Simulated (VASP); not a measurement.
Nb4HCS8O, 15 atoms in the cell. The cell holds a slab with vacuum, 15 atoms: a = 6.700 Å, b = 6.700 Å, c = 15.150 Å, α = 90.00°, β = 90.00°, γ = 120.00°. The cell was built by a generator and needn't be a form met in nature.

```yaml
Program: VASP 6.6.1
Task: single point
Functional: PBE
Dispersion: D3(BJ)
Potentials_or_basis: VASP PAW PBE potentials, release 64 (Nb_sv, S, C, H, O)
Cutoff: 520 eV
k_mesh: 3 × 3 × 1
Occupations: fermi-dirac, width 0.05 eV
Spin: no spin polarisation
Dipole_correction: no
Further_INCAR_settings: LREAL = Auto; ALGO = Fast; EDIFF = 1e-06; NBANDS = 68
```

Potentials or basis: VASP PAW PBE potentials, release 64 (Nb_sv, S, C, H, O).

The run is started by

```bash
$ cat potpaw_PBE.64/Nb_sv/POTCAR potpaw_PBE.64/S/POTCAR potpaw_PBE.64/C/POTCAR potpaw_PBE.64/H/POTCAR potpaw_PBE.64/O/POTCAR > POTCAR
$ mpirun -np 1 vasp_std > vasp.out
```

Hardware: 1 thread of Intel(R) Xeon(R) 6975P-C (Granite Rapids), on a shared host.

Question: How long does it take, and how much memory?

Answer: Wall time 5.9 min on 1 thread of Intel(R) Xeon(R) 6975P-C (Granite Rapids), with other jobs on the host, peak memory 0.71 GiB. Counts: scf iterations 32, k points 5.
